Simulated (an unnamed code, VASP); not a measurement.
# Cross-check of ZnGeS2 (CuAu-ordered zincblende type (invented)) between VASP and the unnamed code, part 2 of 2

One calculation is typed for both programs; each brings its own data sets. How far apart do they land? The cell is generated by rule, not measured, and may not be a known phase. Of the first pair: The two relaxations start from unlike cells of this crystal (the structure described is the unnamed code's start), so only their ends are compared.

VASP 6.6.1 and the unnamed code.

So far: Set-up; VASP: relaxation of cell and atoms, LDA, pair 1.

## 3. The unnamed code: relaxation of cell and atoms, LDA, pair 1

Level of this step: the unnamed code beside VASP: Kohn-Sham DFT, plane waves, LDA (unnamed code).

The unnamed code runs on its default PAW (the set named soft_2) files.

Its own start cell and the same functional (in two slightly different forms), mesh and smearing now go to the unnamed code, which takes its cutoff from its data sets.

File input.yaml:

```yaml
crystal:
  lattice:
    - [3.73955, 0.0, 0.0]
    - [0.0, 3.73955, 0.0]
    - [0.0, 0.0, 5.28853]
  atoms:
    - { symbol: Zn, position: [0.0, 0.0, 0.0] }
    - { symbol: Ge, position: [0.5, 0.5, 0.5] }
    - { symbol: S, position: [0.0, 0.5, 0.25] }
    - { symbol: S, position: [0.5, 0.0, 0.75] }
kpoints:
  mp_grid: { grid: [6, 6, 4] }
hamiltonian:
  xc: lda
scf:
  occupations: { method: gaussian, width: 0.1 }
output:
  forces: true
  stress: true
  eigenvalues: true
relax:
  adjacent_minimum: "off"
  f_tol: 0.05
  max_steps: 80
  cell: { stress_tol: 0.5 }
```

Run with:

```bash
$ dft run input.yaml --threads 2 --pin off --max-ram 5120MiB --backend cpu --events-out ev --progress --plain --runs-dir out
```

Numbers of over 12 decimals in the logs are rounded to 6 here.

Log:

```text
The last accepted step is kept in <dir> (removed where the run ends without a failure and the disk answers)
Engine: dft, x86_64-unknown-linux-gnu
Pseudopotentials: kind: paw
Pseudopotential: Zn, paw, valence charge 12, recommended cutoff 420 eV (normal), Zn.paw
Pseudopotential: Ge, paw, valence charge 14, recommended cutoff 420 eV (normal), Ge.paw
Pseudopotential: S, paw, valence charge 6, recommended cutoff 420 eV (normal), S.paw
Functional definition: SPW92
  exchange = slater_x
  correlation = pw_c
Crystal: 4 atoms, lattice volume = 73.956 Å³
Basis set: ecut = 420 eV, 1465 PW (Γ)
Bands: 23, of which v1, the nominal top of the filled ones, is band 19 counted from 1 (18 counted from 0)
Symmetry: 8 space group operations
Space group: P-4m2 (ITA 115), of the structure as read, at distance tolerance 4.2e-5 Å
k-points: 30 of 144 (time reversal used)
Non-local potential: Zn, projectors of the file, l = 0: 2, l = 1: 2, l = 2: 3, l = 3: 1
Non-local potential: Ge, projectors of the file, l = 0: 2, l = 1: 2, l = 2: 3, l = 3: 1
Non-local potential: S, projectors of the file, l = 0: 2, l = 1: 2, l = 2: 2
PAW form: soft (Blöchl's): semilocal exchange-correlation on the pseudo side does not see the compensation charge
PAW frozen core: Zn, regenerated for the run's functional, and the local potential with it (the file was generated under x = pbe(κ = 0.804, μ = 0.219515), c = pbe(β = 0.066725))
PAW frozen core: Ge, regenerated for the run's functional, and the local potential with it (the file was generated under x = pbe(κ = 0.804, μ = 0.219515), c = pbe(β = 0.066725))
PAW frozen core: S, regenerated for the run's functional, and the local potential with it (the file was generated under x = pbe(κ = 0.804, μ = 0.219515), c = pbe(β = 0.066725))
PAW one-centre angular grid: Zn, 590 points (default); XC on 64 Gauss nodes
PAW one-centre angular grid: Ge, 590 points (default); XC on 64 Gauss nodes
PAW one-centre angular grid: S, 110 points (default); XC on 64 Gauss nodes
Initial density: superposition of atomic densities (neutral atoms: chi_scale 0, normalization atom), corrected by the library's trained network
Initial wavefunctions: pseudopotential atomic-orbital guess
Functional: x = slater, c = lda
SCF iter   1: F=—  HF=-9201.186532 eV  |F-HF|=—  |Δ(HF+E_count)|=         —  Δρ=6.85e-3  dr2=4.41e-2  ethr=1.77e-3  ⟨swp⟩=5.1  Hψ=3202  notcnv=0
preconditioner: auto → Kerker (q_TF=auto, 2.442 Å⁻¹)  [metal: Δε(μ)=0.070 eV  Ē_g=14.915 eV  σ=0.100 eV  W_gap=0.37  n_scr=20 (ndim 8)  ℏωp=26.6 eV  f_vac=0.001  D(μ)=1.32/eV (n_scr^D=6)]
SCF iter   2: F=—  HF=-9201.175341 eV  |F-HF|=—  |Δ(HF+E_count)|=   1.12e-2  Δρ=4.20e-3  dr2=1.58e-2  ethr=1.16e-4  ⟨swp⟩=1.0  Hψ=930  notcnv=0
SCF iter   3: F=—  HF=-9201.171646 eV  |F-HF|=—  |Δ(HF+E_count)|=   3.70e-3  Δρ=2.50e-3  dr2=3.86e-3  ethr=4.16e-5  ⟨swp⟩=2.0  Hψ=1255  notcnv=0
SCF iter   4: F=—  HF=-9201.169316 eV  |F-HF|=—  |Δ(HF+E_count)|=   2.33e-3  Δρ=7.44e-4  dr2=7.43e-4  ethr=1.02e-5  ⟨swp⟩=2.0  Hψ=1262  notcnv=0
SCF iter   5: F=—  HF=-9201.169349 eV  |F-HF|=—  |Δ(HF+E_count)|=   3.38e-5  Δρ=7.01e-4  dr2=3.17e-4  ethr=1.95e-6  ⟨swp⟩=2.0  Hψ=1302  notcnv=0
SCF iter   6: F=—  HF=-9201.169114 eV  |F-HF|=—  |Δ(HF+E_count)|=   2.35e-4  Δρ=2.96e-4  dr2=7.99e-5  ethr=8.33e-7  ⟨swp⟩=2.0  Hψ=1240  notcnv=0
SCF iter   7: F=—  HF=-9201.169077 eV  |F-HF|=—  |Δ(HF+E_count)|=   3.73e-5  Δρ=9.90e-5  dr2=5.59e-6  ethr=2.10e-7  ⟨swp⟩=2.0  Hψ=1279  notcnv=0
SCF iter   8: F=—  HF=-9201.169071 eV  |F-HF|=—  |Δ(HF+E_count)|=   5.71e-6  Δρ=2.56e-5  dr2=4.34e-7  ethr=1.47e-8  ⟨swp⟩=2.0  Hψ=1248  notcnv=0
SCF iter   9: F=-9201.169071 eV  HF=-9201.169071 eV  |F-HF|=8.33e-8  |Δ(HF+E_count)|=   4.78e-8  Δρ=1.09e-5  dr2=5.79e-8  ethr=2.63e-10  ⟨swp⟩=4.9  Hψ=2610  notcnv=0
SCF 1 converged in 9 iterations: F = -9201.169071 eV  dr2 = 5.79e-8
  greatest PAW one-centre occupation: 0.999 electrons in one spin orbital (limit 2), on the Ge atom at site 1 (counted from 0), in its partial waves of l = 2
relax step   1: F+E_penalty+E_count = -9201.16907083 eV  Δ(F+E_penalty+E_count) = +0.000e0 eV  max|allowed force component| = 1.673e0 eV/Å  Δτ_max = 0.0000 Å  P = +14.636 GPa  Ω = 73.956 Å³  (9 SCF iters, dr2 threshold 1.00e-7 eV, accepted)
[...]
relax step   5: F+E_penalty+E_count = -9202.17876518 eV  Δ(F+E_penalty+E_count) = -1.404e-2 eV  max|allowed force component| = 1.412e-1 eV/Å  Δτ_max = 0.0130 Å  P = -0.628 GPa  Ω = 89.736 Å³  energy of the carried Pulay correction = -4.081e-3 eV  (6 SCF iters, dr2 threshold 4.00e-7 eV, accepted)
[...]
relax step   6: F+E_penalty+E_count = -9202.18424987 eV  Δ(F+E_penalty+E_count) = -5.485e-3 eV  max|allowed force component| = 7.468e-2 eV/Å  Δτ_max = 0.0176 Å  P = -0.506 GPa  Ω = 89.222 Å³  energy of the carried Pulay correction = -3.960e-3 eV  (6 SCF iters, dr2 threshold 4.00e-7 eV, accepted)
[...]
relax step   7: F+E_penalty+E_count = -9202.18617029 eV  Δ(F+E_penalty+E_count) = -1.920e-3 eV  max|allowed force component| = 8.574e-4 eV/Å  Δτ_max = 0.0064 Å  P = +0.065 GPa  Ω = 88.508 Å³  energy of the carried Pulay correction = -3.792e-3 eV  (6 SCF iters, dr2 threshold 4.00e-7 eV, accepted)
[...]
relax step   8: F+E_penalty+E_count = -9202.19617650 eV  Δ(F+E_penalty+E_count) = -1.001e-2 eV  max|allowed force component| = 2.097e-3 eV/Å  Δτ_max = 0.0000 Å  P = +0.229 GPa  Ω = 88.508 Å³  stress off target by 4.21e-1 GPa  SCF on the basis re-selected at this cell (its energy is not comparable with the rows above)  (6 SCF iters)
basis re-selected at this cell: Δ(F+E_penalty+E_count) = -1.001e-2 eV, ΔP = +0.164 GPa vs the last step (what re-selecting the basis moved, of the pressure what is left beyond the Pulay correction that the steps carried, after the strain that the cell walked since its last selection, with what the two solves' SCF thresholds leave and, on support functions, any second-order correction that the steps lacked; it is no measure of the basis error at this ecutwfc). The dense FFT grid was sized anew with the basis: this SCF ran on 27×27×40 points, the steps before it on 25×25×36, so part of this shift can come from that change (see relax.cell in the input reference). [rest of the remark cut]
SCF converged after 6 iterations
Free energy (F): -9202.196176 eV
Harris-Foulkes:  -9202.196176 eV  (|F-HF|=1.82e-12)
Internal energy: -9202.196078 eV  (E = F + TS)
E sigma→0 (E₀):  -9202.196127 eV
Entropy (-TS):   -0.000098 eV (-0.025 meV/atom)
Fermi energy:    6.492793 eV
--- Per-component energies (eV) ---
  E_band       = -194.361349
  E_kinetic    = 456.062756
  E_local      = -4829.726373  (includes V_loc(G=0)·N_el)
  E_nonlocal   = 1091.342885
  E_hartree    = 2046.906319
  E_xc         = -402.953117
  E_vxc        = -293.459165  (∫ρ·V_xc dr)
  E_paw        = -4827.763881  (= ΣΔE_a)
  E_vpaw       = -712.394118  (= ΣTr[D̂ρ^β])
  E_aug_tail   = -0.000074  (compensation charges beyond the density's cutoff)
  E_ewald      = -2739.836455
  E_core_change = 3.771863  (= ΣΔE_core)
  E_smearing   = -0.000098  (= −TS)
  E_closure    = -0.000000  (closes the sum)
  Σ components = -9202.196176   (vs F -9202.196176, Δ=0.00e0)
--- Forces (eV/Å), atoms counted from 1 ---
  atom   1  Zn    -0.00000000    -0.00000000     0.00000000
  atom   2  Ge     0.00000000     0.00000000    -0.00000000
  atom   3  S     -0.00000000    -0.00000000    -0.00209728
  atom   4  S     -0.00000000    -0.00000000     0.00209728
  max |Σ_I F_I| component: 2.57e-16 eV/Å
--- Stress (GPa, compression-positive) ---
        0.132790       0.000000       0.000000
        0.000000       0.132790       0.000000
        0.000000       0.000000       0.421462
  P = ⅓ Tr σ = 0.2290 GPa (2.290 kbar)
--- Band table (eV; the first three rows and the last of 30) ---
  k-point 0: bands = [... 15 lower, 4.0620, 4.0748, 4.6061, 4.6061, 7.4330, 8.2434, 8.6937, 8.6937]
  k-point 1: bands = [... 15 lower, 2.8611, 4.2403, 4.2403, 5.5179, 7.4903, 8.4873, 9.1528, 9.1528]
  k-point 2: bands = [... 15 lower, 3.1923, 3.7540, 3.7540, 6.3196, 7.2400, 9.0393, 9.0875, 9.6663]
  k-point 29: bands = [... 15 lower, 1.8779, 1.8779, 2.3000, 6.3305, 8.3212, 8.3212, 10.1424, 10.7354]
--- Relaxed structure (7 steps of the walk, 7 accepted, 1 SCFs on fresh bases) ---
  F+E_penalty+E_count = -9202.19617650 eV   max|allowed force component| = 2.097e-3 eV/Å   (the final SCF, on the basis selected at the relaxed cell)
  cell:  # Å, volume = 88.5077 Å³
    - [3.868876, 0, 0]
    - [0, 3.868876, 0.0]
    - [0, 0.0, 5.913045]
  atoms:
    - { symbol: Zn, position: [0, 0, 0] }
    - { symbol: Ge, position: [0.5, 0.5, 0.5] }
    - { symbol: S, position: [0, 0.5, 0.213287] }
    - { symbol: S, position: [0.5, 0, 0.786713] }
```

Run time: 18 s. Hardware: 2 threads of Intel Xeon 6975P-C (Granite Rapids), shared host; peak memory 0.42 GiB.

## 4. Side by side

Known differences besides the potentials themselves: the cutoff is 420 eV in the unnamed code and 500 eV in VASP; VASP's log shows a relativistic correction to its local exchange, the unnamed code's none; the unnamed code adds a Pulay correction to the stress that steers its cell, VASP none. Total energies have different zeros and are not compared.

Both answers:

| quantity | unnamed code | VASP | difference |
| --- | --- | --- | --- |
| volume (Å³) | 88.51 | 88.81 | -0.35 % |
| edge a after relaxation, in the typed setting (Å) | 3.869 | 3.859 | +0.25 % |
| edge c after relaxation, in the typed setting (Å) | 5.913 | 5.963 | -0.84 % |

## 5. VASP: relaxation of cell and atoms, LDA, pair 2

The relaxed volume is the usual yardstick between codes: in a stiff, nearly cubic crystal its relative difference is about their pressure difference at one cell divided by the bulk modulus. Its start cell is another than that of the pair before, and may be another structure of the material.

File INCAR:

```
SYSTEM = ZnGeS2
PREC = Accurate
ENCUT = 500
EDIFF = 1E-07
NELM = 120
ISMEAR = 0
SIGMA = 0.01
LREAL = .FALSE.
ALGO = Normal
GGA = PW92
NBANDS = 25
LORBIT = 11
LWAVE = .FALSE.
LCHARG = .FALSE.
ISIF = 3
IBRION = 2
NSW = 80
EDIFFG = -0.005
LASPH = .TRUE.
GGA_COMPAT = .FALSE.
NELMIN = 4
EFERMI = MIDGAP
KPAR = 2
```

File POSCAR:

```
ZnGeS2
1.0
    3.8566230000      0.0000000000      0.0000000000
    0.0000000000      3.8566230000      0.0000000000
    0.0000000000      0.0000000000      5.9634930000
Zn Ge S
1 1 2
Direct
    0.0000000000      0.0000000000      0.0000000000
    0.5000000000      0.5000000000      0.5000000000
    0.0000000000      0.5000000000      0.2134815115
    0.5000000000      0.0000000000      0.7865184884
```

File KPOINTS:

```
Automatic mesh
0
Gamma
10 10 6
0 0 0
```

PAW data sets: Zn, Ge_d and S (LDA family, release 64).

Run with:

```bash
$ mpirun -np 2 vasp_std
```

Log:

```text
[banner, memory and clock lines left out]
running    2 mpi-ranks, on    1 nodes
[...]
[... a notice as in an earlier step ...]

 LDA part: xc-table for (Slater(with rela. corr.)+PW92), standard interpolation
 POSCAR, INCAR and KPOINTS ok, starting setup
[...]
entering main loop
       N       E                     dE             d eps       ncg     rms          rms(c)
DAV:   1     0.288093157780E+03    0.28809E+03   -0.18440E+04  4722   0.259E+03
DAV:   2     0.262753297575E+02   -0.26182E+03   -0.25428E+03  4328   0.567E+02
DAV:   3    -0.165972780692E+02   -0.42873E+02   -0.42174E+02  5176   0.157E+02
DAV:   4    -0.183750749181E+02   -0.17778E+01   -0.17744E+01  4924   0.350E+01
[...]
DAV:  13    -0.175757786289E+02   -0.92681E-06   -0.13779E-05  5121   0.289E-02    0.646E-03
DAV:  14    -0.175757787477E+02   -0.11878E-06   -0.68384E-07  5181   0.687E-03    0.158E-03
DAV:  15    -0.175757786915E+02    0.56164E-07   -0.13732E-07  3051   0.543E-03
   1 F= -.17575779E+02 E0= -.17575779E+02  d E =-.175758E+02
[...]
N       E                     dE             d eps       ncg     rms          rms(c)
DAV:   1    -0.175764497182E+02   -0.67097E-03   -0.96895E-03  5292   0.165E+00    0.177E-01
DAV:   2    -0.175759231831E+02    0.52654E-03   -0.16911E-03  5139   0.887E-01    0.759E-02
DAV:   3    -0.175758249068E+02    0.98276E-04   -0.15065E-04  6067   0.141E-01    0.313E-02
DAV:   4    -0.175758031382E+02    0.21769E-04   -0.19677E-05  5911   0.522E-02    0.137E-02
DAV:   5    -0.175757998594E+02    0.32788E-05   -0.40217E-06  6328   0.261E-02    0.290E-03
DAV:   6    -0.175757998873E+02   -0.27827E-07   -0.69606E-07  4336   0.679E-03
   2 F= -.17575800E+02 E0= -.17575800E+02  d E =-.211957E-04
 trial-energy change:   -0.000021  1 .order   -0.000026   -0.000053    0.000000
 step:   0.9809(harm=  0.9913)  dis= 0.00024  next Energy=   -17.575800 (dE=-0.212E-04)
 reached required accuracy - stopping structural energy minimisation
```

From OUTCAR (step 5):

```text
  Total       -0.0023706     -0.0023706      0.0003844      0.0000000      0.0000000      0.0000000
  in kB       -0.0427643     -0.0427643      0.0069338      0.0000000      0.0000000      0.0000000
  external PRESSURE =      -0.0261983 kB  Pullay stress =       0.0000000 kB

 POSITION                                       TOTAL-FORCE (eV/Angst)
 -----------------------------------------------------------------------------------
      3.85811      0.00000      0.00000         0.000000     -0.000000      0.000000
      1.92906      1.92906      2.98341        -0.000000      0.000000      0.000000
      3.85811      1.92906      1.27405        -0.000000     -0.000000      0.002389
      1.92906      0.00000      4.69277        -0.000000     -0.000000     -0.002389
 -----------------------------------------------------------------------------------
    total drift:                                0.000000      0.000000      0.000000

  FREE ENERGIE OF THE ION-ELECTRON SYSTEM (eV)
  ---------------------------------------------------
  free  energy   TOTEN  =       -17.5757998873 eV

  energy  without entropy=      -17.5757998873  energy(sigma->0) =      -17.57579989

[... 1 part as in an earlier step ...]

[... 3 further parts left out ...]
[key lines of the parts left out:]
E-fermi :   3.6886
```

## 6. The unnamed code: relaxation of cell and atoms, LDA, pair 2

The same cell, functional (in two slightly different forms) and mesh now go to the unnamed code, which takes its cutoff from its data sets.

The cell is taken from a series of runs on this material, whose earlier steps may have relaxed, scaled, displaced or heated it; both programs get it as it stands.

File input.yaml:

```yaml
crystal:
  lattice:
    - [3.8566229624, 0.0, 0.0]
    - [0.0, 3.8566229624, 0.0]
    - [0.0, 0.0, 5.9634933753]
  atoms:
    - { symbol: Zn, position: [0.0, 0.0, 0.0] }
    - { symbol: Ge, position: [0.5, 0.5, 0.5] }
    - { symbol: S, position: [0.0, 0.5, 0.2134815413] }
    - { symbol: S, position: [0.5, 0.0, 0.7865184587] }
kpoints:
  mp_grid: { grid: [10, 10, 6] }
hamiltonian:
  xc: lda
scf:
  occupations: { method: fixed }
output:
  forces: true
  stress: true
  eigenvalues: true
relax:
  adjacent_minimum: "off"
  f_tol: 0.001
  max_steps: 60
  cell: { stress_tol: 0.01 }
```

Run with:

```bash
$ dft run input.yaml --threads 2 --pin off --max-ram 5120MiB --backend cpu --events-out ev --progress --plain --runs-dir out
```

Log:

```text
[...]
Crystal: 4 atoms, lattice volume = 88.698 Å³
Basis set: ecut = 420 eV, 1755 PW (Γ)
Bands: 23, of which v1, the nominal top of the filled ones, is band 19 counted from 1 (18 counted from 0)
Symmetry: 8 space group operations
[...]
k-points: 84 of 600 (time reversal used)
[...]
--- Relaxed structure (3 steps of the walk, 3 accepted, 1 SCFs on fresh bases) ---
[...]
cell:  # Å, volume = 88.6723 Å³
    - [3.855867, 0.0, 0]
    - [0.0, 3.855867, 0.0]
    - [0, 0.0, 5.964086]
  atoms:
    - { symbol: Zn, position: [0, 0.0, 0] }
    - { symbol: Ge, position: [0.5, 0.5, 0.5] }
    - { symbol: S, position: [0, 0.5, 0.213450] }
    - { symbol: S, position: [0.5, 0.0, 0.786550] }
[key lines of the parts left out:]
SCF converged after 5 iterations
Free energy (F): -9202.199014 eV
Fermi energy:    6.304204 eV
P = ⅓ Tr σ = 0.0006 GPa (0.006 kbar)
```

Wall time 20 s (2 threads of Intel Xeon 6975P-C (Granite Rapids), shared host); peak memory 0.5 GiB.

## 7. Side by side

What differs besides the data sets and the points named for the pairs above, as far as they apply: fixed occupations in the unnamed code, narrow Gaussian smearing in VASP. Total energies have different zeros and are not compared.

Compared:

| quantity | unnamed code | VASP | difference |
| --- | --- | --- | --- |
| volume (Å³) | 88.67 | 88.82 | -0.16 % |
| edge a after relaxation, in the typed setting (Å) | 3.856 | 3.858 | -0.06 % |
| edge c after relaxation, in the typed setting (Å) | 5.964 | 5.967 | -0.05 % |

## 8. Summary of results

```yaml
difference_in_edge_c_after_relaxation_in_the_typed_setting_relaxation_of_cell_and_atoms_lda_pair_1: -0.84 %
difference_in_volume_relaxation_of_cell_and_atoms_lda_pair_2: -0.16 %
```

**Reading.** The difference in edge c after relaxation, in the typed setting is -0.84 % (relaxation of cell and atoms, LDA, pair 1), within the 1.2 % picked in this series as the mark of a large difference, as far as the stopping tolerances let one tell. Such differences can come from data sets, numerical settings and the points named under the comparisons, not from the functional's error against experiment.

[Lines on the potential files, build, host, timing and source positions are cut from VASP's logs without a mark.]

[Logs are printed without paths, hosts, clocks, repeated set-up lines and the standing remarks that a program may print on its own settings, such as how far it seeks lower states.]

[Hosts, paths, dates, database ids (printed as entryN), source tags and the programs' standing remarks are cut or masked in the printed files.]

[VASP runs that did not converge can be left out without a line of their own.]
